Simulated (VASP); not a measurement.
Computed with vdW-DF-cx, VASP's PBE PAW potentials (set 64) (plane waves; VASP).

VASP input:

File POSCAR:
```
Li2Se
4.3223870
  0.0000000000   0.7071068031   0.7071068031
  0.7071068031   0.0000000000   0.7071068031
  0.7071068031   0.7071068031   0.0000000000
Li Se
2 1
Cartesian
  0.3535534015   0.3535534015   0.3535534015
  1.0606602046   1.0606602046   1.0606602046
  0.0000000000   0.0000000000   0.0000000000
```

### KPOINTS
```
Automatic mesh
0
Gamma
7 7 7
0 0 0
```

INCAR:
```
SYSTEM = Li2Se
PREC = Accurate; ENCUT = 520; LREAL = F
LASPH = T
EDIFF = 1E-7; NELM = 100; ALGO = Normal
LMAXMIX = 4
ISMEAR = 0; SIGMA = 0.05
GGA = CX; LUSE_VDW = T; AGGAC = 0.0
ISIF = 2
LWAVE = F; LCHARG = F
```

POTCAR, in this order: Li_sv Se (PBE.64 set). Program: vasp_std.

Output of the run:

OUTCAR:
```
 ion  position               nearest neighbor table
   1  0.250  0.250  0.250-   3 2.65   3 2.65   3 2.65   3 2.65
   2  0.750  0.750  0.750-   3 2.65   3 2.65   3 2.65   3 2.65
   3  0.000  0.000  0.000-   1 2.65   2 2.65   2 2.65   2 2.65   2 2.65   1 2.65   1 2.65   1 2.65
  LATTYP: Found a face centered cubic cell.
 ALAT       =     6.1127785064
 Subroutine PRICEL returns:
 Original cell was already a primitive cell.
 Subroutine GETGRP returns: Found 48 space group operations
The static configuration has the point symmetry O_h .
The dynamic configuration has the point symmetry O_h .
 Subroutine INISYM returns: Found 48 space group operations
 Subroutine IBZKPT returns following result:
 Found     20 irreducible k-points:

 Following reciprocal coordinates:
            Coordinates               Weight
  0.000000  0.000000  0.000000      1.000000
  0.142857  0.000000  0.000000      8.000000
  0.285714  0.000000  0.000000      8.000000
  0.428571  0.000000  0.000000      8.000000
  0.142857  0.142857  0.000000      6.000000
  0.285714  0.142857  0.000000     24.000000
  0.428571  0.142857  0.000000     24.000000
 -0.428571  0.142857  0.000000     24.000000
...
```

**OSZICAR**
```
       N       E                     dE             d eps       ncg     rms          rms(c)
DAV:   1     0.399047094140E+02    0.39905E+02   -0.58190E+03   400   0.116E+03
DAV:   2    -0.159282577599E+01   -0.41498E+02   -0.39890E+02   494   0.185E+02
DAV:   3    -0.784707266796E+01   -0.62542E+01   -0.62406E+01   726   0.536E+01
DAV:   4    -0.802187068806E+01   -0.17480E+00   -0.17473E+00   564   0.116E+01
DAV:   5    -0.802557688515E+01   -0.37062E-02   -0.37058E-02   598   0.137E+00    0.270E+00
DAV:   6    -0.782068007734E+01    0.20490E+00   -0.38603E-01   422   0.277E+00    0.163E+00
DAV:   7    -0.780296192730E+01    0.17718E-01   -0.16733E-01   524   0.205E+00    0.716E-01
DAV:   8    -0.781049671169E+01   -0.75348E-02   -0.23526E-02   490   0.107E+00    0.213E-01
DAV:   9    -0.781046410200E+01    0.32610E-04   -0.15283E-03   566   0.242E-01    0.114E-01
DAV:  10    -0.781084575275E+01   -0.38165E-03   -0.75146E-04   422   0.167E-01    0.527E-02
DAV:  11    -0.781085119398E+01   -0.54412E-05   -0.18700E-05   550   0.356E-02    0.254E-02
DAV:  12    -0.781086117060E+01   -0.99766E-05   -0.21736E-05   438   0.281E-02    0.519E-03
DAV:  13    -0.781086054571E+01    0.62489E-06   -0.99921E-07   522   0.891E-03    0.288E-03
DAV:  14    -0.781085992948E+01    0.61623E-06   -0.13147E-07   430   0.311E-03    0.712E-04
DAV:  15    -0.781086005098E+01   -0.12150E-06   -0.25158E-08   238   0.150E-03    0.211E-04
DAV:  16    -0.781086006539E+01   -0.14416E-07   -0.70097E-09   220   0.850E-04
   1 F= -.78108601E+01 E0= -.78108601E+01  d E =-.205656E-18
```

OUTCAR:
```
------------------------ aborting loop because EDIFF is reached ----------------------------------------
  FORCE on cell =-STRESS in cart. coord.  units (eV):
  Direction    XX          YY          ZZ          XY          YZ          ZX
  --------------------------------------------------------------------------------------
  Total       -0.6341544     -0.6341544     -0.6341544      0.0000000     -0.0000000      0.0000000
  in kB      -17.7930166    -17.7930166    -17.7930166      0.0000000     -0.0000000      0.0000000
  external PRESSURE =     -17.7930166 kB  Pullay stress =       0.0000000 kB
  volume of cell :       57.10
      direct lattice vectors                 reciprocal lattice vectors
     0.000000000  3.056389253  3.056389253    -0.163591728  0.163591728  0.163591728
     3.056389253  0.000000000  3.056389253     0.163591728 -0.163591728  0.163591728
     3.056389253  3.056389253  0.000000000     0.163591728  0.163591728 -0.163591728
 POSITION                                       TOTAL-FORCE (eV/Angst)
 -----------------------------------------------------------------------------------
      1.52819      1.52819      1.52819         0.000000      0.000000      0.000000
      4.58458      4.58458      4.58458        -0.000000     -0.000000     -0.000000
      0.00000      0.00000      0.00000         0.000000      0.000000     -0.000000
 -----------------------------------------------------------------------------------
    total drift:                                0.000000     -0.000000      0.000000
  FREE ENERGIE OF THE ION-ELECTRON SYSTEM (eV)
  ---------------------------------------------------
  free  energy   TOTEN  =        -7.8108600654 eV

  energy  without entropy=       -7.8108600654  energy(sigma->0) =       -7.81086007
```
(Selected blocks of OUTCAR.)

### OUTCAR
```
 val. band max:        0.6917873433   @ k =   0.0000   0.0000   0.0000

 cond. band min:       3.7979665590   @ k =   0.4286   0.4286   0.0000


 Fermi energy:         0.9864037623

 k-point     1 :       0.0000    0.0000    0.0000
  band No.  band energies     occupation
      1     -43.8305      2.00000
      2     -43.8113      2.00000
      3     -10.5586      2.00000
      4       0.6918      2.00000
      5       0.6918      2.00000
      6       0.6918      2.00000
      7       3.8602      0.00000
      8       6.3671      0.00000
      9       6.3674      0.00000
     10       6.3674      0.00000

 k-point     2 :       0.1429    0.0000    0.0000
  band No.  band energies     occupation
      1     -43.8296      2.00000
      2     -43.8124      2.00000
      3     -10.5024      2.00000
      4      -0.0667      2.00000
      5       0.5862      2.00000
      6       0.5862      2.00000
      7       4.4574      0.00000
      8       6.6359      0.00000
      9       6.6362      0.00000
     10       6.7711      0.00000

 k-point     3 :       0.2857    0.0000    0.0000
  band No.  band energies     occupation
      1     -43.8268      2.00000
      2     -43.8149      2.00000
      3     -10.3686      2.00000
      4      -1.2220      2.00000
      5       0.3777      2.00000
      6       0.3777      2.00000
      7       5.1915      0.00000
      8       6.8722      0.00000
      9       6.8724      0.00000
     10       7.6759      0.00000

 k-point     4 :       0.4286    0.0000    0.0000
  band No.  band energies     occupation
      1     -43.8229      2.00000
      2     -43.8186      2.00000
      3     -10.2525      2.00000
      4      -1.9338      2.00000
      5       0.2324      2.00000
      6       0.2324      2.00000
      7       5.5951      0.00000
      8       6.6958      0.00000
      9       6.6960      0.00000
     10       8.2905      0.00000

 k-point     5 :       0.1429    0.1429    0.0000
...
```

The compound is Li2Se in the antifluorite structure. This cell is one point of a volume scan, at 1.06 of the reference volume.
